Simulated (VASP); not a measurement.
Calculation: PBEsol GGA, VASP's PBE PAW potentials (set 64) (plane waves; VASP).

Input for VASP

### KPOINTS
```
Automatic
0
Gamma
5 5 5
0 0 0
```

**INCAR**
```
! general
SYSTEM = Na2S
PREC   = Accurate
ENCUT  = 520
LREAL  = .FALSE.
LASPH  = .TRUE.

! electronic loop
EDIFF  = 1E-6
NELM   = 100
ALGO   = Normal

! smearing
ISMEAR = 0
SIGMA  = 0.05

! functional
GGA    = PS

! ions
IBRION = 2
NSW    = 60
ISIF   = 3
EDIFFG = -0.02

! output
LWAVE  = .FALSE.
LCHARG = .FALSE.
```

File POSCAR:
```
Na2S
1
   -0.0000000000     3.2613232805     3.2613232805
    3.2613232805    -0.0000000000     3.2613232805
    3.2613232805     3.2613232805     0.0000000000
Na S
2 1
Direct
  0.2500000000   0.2500000000   0.2500000000
  0.7500000000   0.7500000000   0.7500000000
  0.0000000000   1.0000000000   0.0000000000
```

POTCAR, in this order: Na_pv S (PBE.64 set). Program: vasp_std.

The resulting files:

**OSZICAR**
```
       N       E                     dE             d eps       ncg     rms          rms(c)
DAV:   1     0.144284211505E+03    0.14428E+03   -0.10510E+04   280   0.149E+03
DAV:   2     0.189567878236E+01   -0.14239E+03   -0.14069E+03   292   0.376E+02
DAV:   3    -0.109005832071E+02   -0.12796E+02   -0.12149E+02   370   0.103E+02
DAV:   4    -0.111540247811E+02   -0.25344E+00   -0.25328E+00   340   0.154E+01
DAV:   5    -0.111584797249E+02   -0.44549E-02   -0.44545E-02   360   0.212E+00    0.341E+00
DAV:   6    -0.104277254994E+02    0.73075E+00   -0.16147E+00   344   0.740E+00    0.257E+00
DAV:   7    -0.103721331994E+02    0.55592E-01   -0.19473E-01   318   0.238E+00    0.160E+00
DAV:   8    -0.103731272428E+02   -0.99404E-03   -0.12658E-02   286   0.113E+00    0.442E-01
DAV:   9    -0.103731504645E+02   -0.23222E-04   -0.23430E-04   384   0.126E-01    0.466E-01
DAV:  10    -0.103752775510E+02   -0.21271E-02   -0.21990E-03   286   0.331E-01    0.857E-01
DAV:  11    -0.103750969729E+02    0.18058E-03   -0.48203E-04   292   0.132E-01    0.831E-01
DAV:  12    -0.103751628967E+02   -0.65924E-04   -0.13628E-05   298   0.253E-02    0.842E-01
DAV:  13    -0.103753086546E+02   -0.14576E-03   -0.19152E-05   334   0.351E-02    0.890E-01
DAV:  14    -0.103753564698E+02   -0.47815E-04   -0.37504E-06   316   0.112E-02    0.911E-01
DAV:  15    -0.103751633718E+02    0.19310E-03   -0.38396E-05   332   0.404E-02    0.845E-01
DAV:  16    -0.103744255283E+02    0.73784E-03   -0.11080E-03   314   0.226E-01    0.457E-01
DAV:  17    -0.103742002012E+02    0.22533E-03   -0.46049E-04   344   0.145E-01    0.207E-01
DAV:  18    -0.103741511614E+02    0.49040E-04   -0.10153E-04   342   0.678E-02    0.979E-02
DAV:  19    -0.103741404836E+02    0.10678E-04   -0.33006E-05   324   0.375E-02    0.327E-02
DAV:  20    -0.103741397601E+02    0.72352E-06   -0.51764E-06   328   0.139E-02
   1 F= -.10374140E+02 E0= -.10374140E+02  d E =-.103741E+02
       N       E                     dE             d eps       ncg     rms          rms(c)
DAV:   1    -0.103766325418E+02   -0.24921E-02   -0.57401E-02   340   0.420E+00    0.322E-01
DAV:   2    -0.103748800985E+02    0.17524E-02   -0.28755E-03   340   0.662E-01    0.147E-01
DAV:   3    -0.103744849821E+02    0.39512E-03   -0.70157E-04   328   0.378E-01    0.606E-02
DAV:   4    -0.103744421793E+02    0.42803E-04   -0.31163E-05   344   0.506E-02    0.220E-02
DAV:   5    -0.103744380021E+02    0.41772E-05   -0.18743E-06   220   0.127E-02    0.864E-03
DAV:   6    -0.103744379114E+02    0.90683E-07   -0.28290E-07   158   0.964E-03
   2 F= -.10374438E+02 E0= -.10374438E+02  d E =-.298151E-03
```

**OUTCAR**
```
------------------------ aborting loop because EDIFF is reached ----------------------------------------
  FORCE on cell =-STRESS in cart. coord.  units (eV):
  Direction    XX          YY          ZZ          XY          YZ          ZX
  --------------------------------------------------------------------------------------
  Total       -0.0318706     -0.0318706     -0.0318706      0.0000000      0.0000000      0.0000000
  in kB       -0.7393342     -0.7393342     -0.7393342      0.0000000      0.0000000      0.0000000
  external PRESSURE =      -0.7393342 kB  Pullay stress =       0.0000000 kB
  volume of cell :       69.07
      direct lattice vectors                 reciprocal lattice vectors
    -0.000000000  3.256441720  3.256441720    -0.153541824  0.153541824  0.153541824
     3.256441720  0.000000000  3.256441720     0.153541824 -0.153541824  0.153541824
     3.256441720  3.256441720 -0.000000000     0.153541824  0.153541824 -0.153541824
 POSITION                                       TOTAL-FORCE (eV/Angst)
 -----------------------------------------------------------------------------------
      1.62822      1.62822      1.62822        -0.000000     -0.000000     -0.000000
      4.88466      4.88466      4.88466         0.000000      0.000000      0.000000
      3.25644      6.51288      3.25644         0.000000     -0.000000      0.000000
 -----------------------------------------------------------------------------------
    total drift:                                0.000000      0.000000      0.000000
  FREE ENERGIE OF THE ION-ELECTRON SYSTEM (eV)
  ---------------------------------------------------
  free  energy   TOTEN  =       -10.3744379114 eV

  energy  without entropy=      -10.3744379114  energy(sigma->0) =      -10.37443791

 reached required accuracy - stopping structural energy minimisation
```
(Selected blocks of OUTCAR.)

CONTCAR:
```
Na2S
   1.00000000000000
    -0.0000000000000000    3.2564417200770679    3.2564417200770679
     3.2564417200770679    0.0000000000000000    3.2564417200770679
     3.2564417200770679    3.2564417200770679   -0.0000000000000000
  Na              S
     2     1
Direct
     0.2500000000000000    0.2500000000000000    0.2500000000000000
     0.7500000000000000    0.7500000000000000    0.7500000000000000
     1.0000000000000000    0.0000000000000000    1.0000000000000000
```

The compound is Na2S in the antifluorite structure. This run relaxes it. Symmetry was kept, so distortions that lower it aren't found. The start is the result of an earlier pass.
